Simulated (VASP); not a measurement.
Write the native input for VASP 6.6.1 that does the following.

```
Task                   : single point
Functional             : PBE
Potentials or basis    : VASP PAW PBE potentials, release 64 (Ho, O)
Cutoff                 : 520 eV
k mesh                 : 7 × 7 × 7
Occupations            : gaussian, width 0.05 eV
Spin                   : collinear spin, ferromagnetic start
Starting moments       : [4.0, 0.0] μB
Fixed moment           : 4 μB
Hubbard terms          : Ho f U = 7 eV
Further INCAR settings : ALGO = Normal; EDIFF = 1e-06; NBANDS = 24
```

The structure of HoO lies in POSCAR:

```
HoO
1.0
    2.7574736800      0.0000000000      0.0000000000
    0.0000000000      2.7574736800      0.0000000000
    0.0000000000      0.0000000000      2.7574736800
Ho O
1 1
Direct
    0.0000000000      0.0000000000      0.0000000000
    0.5000000000      0.5000000000      0.5000000000
```

The cell comes from a database or a generator and needn't be the stable form of this composition.

The input as run:

INCAR

```
ALGO     = Normal         # electronic algorithm
EDIFF    = 1E-6           # SCF threshold, eV
ENCUT    = 520            # plane-wave cutoff, eV
GGA      = PE             # functional
ISIF     = 2              # what is computed and relaxed
ISMEAR   = 0              # smearing method
ISPIN    = 2              # spin polarisation
LASPH    = T              # aspherical terms in the spheres
LCHARG   = F              # write CHGCAR
LDAU     = T              # DFT+U
LDAUJ    = 0 0          
LDAUL    = 3 -1           # shell
LDAUPRINT= 1            
LDAUTYPE = 2            
LDAUU    = 7 0            # U, eV
LMAXMIX  = 6              # l up to which the mixer works
LORBIT   = 11             # projections on sites
LREAL    = F              # projectors in reciprocal space
LWAVE    = F              # write WAVECAR
MAGMOM   = 4 0            # initial moments
NBANDS   = 24             # bands
NELM     = 150            # most SCF steps
NUPDOWN  = 4              # fixed moment
PREC     = Accurate       # precision mode
SIGMA    = 0.05           # smearing width, eV
```

KPOINTS

```
k-points
0
Gamma
  7 7 7
```

Potentials or basis: VASP PAW PBE potentials, release 64 (Ho, O).

Command:

```console
$ cat potpaw_PBE.64/Ho/POTCAR potpaw_PBE.64/O/POTCAR > POTCAR
$ mpirun -np 1 vasp_std > vasp.out
```

Results of the run:

The pressure is 50.0 GPa, the net moment is 4.00 μB per cell and the site moments are Ho +3.90; O -0.01 μB. The valence electrons inside the program's atomic spheres are Ho 18.92; O 5.08.

Caveat: the magnetic or orbital state may not be the lowest; the pressure on the cell as given is tens of GPa; the total moment is fixed, so each spin has its own Fermi level.

Run time: 31 s on 1 thread of AMD EPYC 9R45 96-Core Processor (Zen 5), on a shared host, peak memory 0.14 GiB.
